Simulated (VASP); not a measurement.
Input:

```xyz
2
Lattice="0.0000 2.1042 2.1042 2.1042 0.0000 2.1042 2.1042 2.1042 0.0000" Properties=species:S:1:pos:R:3 pbc="T T T"
Mg     2.1042     0.0000     2.1042
O      2.1042     2.1042     2.1042
```

The numbers are results of PBEsol GGA, VASP's PBE PAW potentials (set 64) (plane waves; VASP 6.6.1), not measurements. Numerical set-up: 520 eV cut-off, 14×14×14 Γ-centred mesh, Gaussian smearing of 0.010 eV, potentials Mg O.

### Question
Give the direction-averaged independent-particle dielectric function (no local fields, no excitons; a broadening of 0.1 eV leaves a tail below the gap, and fine structure carries the noise of the k-mesh).

### Answer

| ħω (eV) | ε₁ | ε₂ |
|---|---|---|
| 0.00 | 3.23 | 0.00 |
| 0.50 | 3.24 | 0.00 |
| 1.00 | 3.25 | 0.01 |
| 1.60 | 3.29 | 0.01 |
| 2.10 | 3.34 | 0.01 |
| 2.70 | 3.42 | 0.02 |
| 3.20 | 3.51 | 0.02 |
| 3.80 | 3.67 | 0.03 |
| 4.30 | 3.90 | 0.06 |
| 4.90 | 4.39 | 0.36 |
| 5.40 | 4.25 | 0.62 |
| 6.00 | 3.60 | 1.20 |
| 6.50 | 4.54 | 1.19 |
| 7.10 | 4.07 | 0.78 |
| 7.60 | 4.58 | 1.74 |
| 8.20 | 5.17 | 2.69 |
| 8.70 | 4.46 | 3.28 |
| 9.30 | 3.40 | 3.60 |
| 9.80 | 3.59 | 2.61 |
| 10.40 | 3.26 | 2.95 |
| 10.90 | 2.80 | 6.26 |
| 11.50 | 0.69 | 3.93 |
| 12.00 | 0.75 | 3.64 |
| 12.60 | 0.87 | 2.80 |
The highest peak of ε₂ lies at 11.0 eV (height 6.4). The ups and downs on the rise from the gap, such as the maximum at 6.9 eV, come largely from the discrete k-mesh and shouldn't be read as separate transitions. ε₁(0) averages 3.23, so the electronic refractive index below the gap tends to √3.23 = 1.80.

The structure comes from a measured MgO entry (Fm-3m) of the Crystallography Open Database, whose conditions weren't checked. It was relaxed first.
